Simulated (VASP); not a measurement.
A cell of SnSe2 (1T layered) near equilibrium:

```
SnSe2
1.0
    1.93632    -3.35380     0.00000
    1.93632     3.35380     0.00000
    0.00000     0.00000     6.89552
Sn Se
1 2
Direct
  0.00000   0.00000   0.00000
  0.33333   0.66667   0.23132
  0.66667   0.33333   0.76868
```

Method: PBE GGA, VASP's PBE PAW potentials (set 64) (plane waves; VASP).

Without a dispersion term in the relaxation, distances and binding between the weakly bound layers, chains or molecules are unreliable, and so is what depends on them. Unless said otherwise, spin-orbit coupling is left out, though it shifts the bands of the heavy elements here.

| run | ΔE (meV/atom) | σxx | σyy | σzz | largest shear component, with its sign (GPa) | largest force (eV/Å) | gap (eV) |
|---|---|---|---|---|---|---|---|
| as it is | 0.0 | 0.12 | 0.12 | 0.01 | 0.00 | 0.005 | 0.69 |
| after one change | 5.0 | 0.09 | 0.29 | 0.17 | -0.94 | 0.313 | 0.62 |
Stress is in GPa, positive when the cell is compressed; gaps are those on the k-mesh, and 0.00 means metallic.

Question: Which change was made?
A) biaxial strain of -4.0 % in the xz plane
B) atom 2 (Se) moved by 0.100 Å along z
C) atom 2 (Se) moved by 0.100 Å along y
D) isotropic strain of +4.0 % with the ions relaxed

Answer: C, atom 2 (Se) moved by 0.100 Å along y

The compound is SnSe2 in the 1T layered structure.
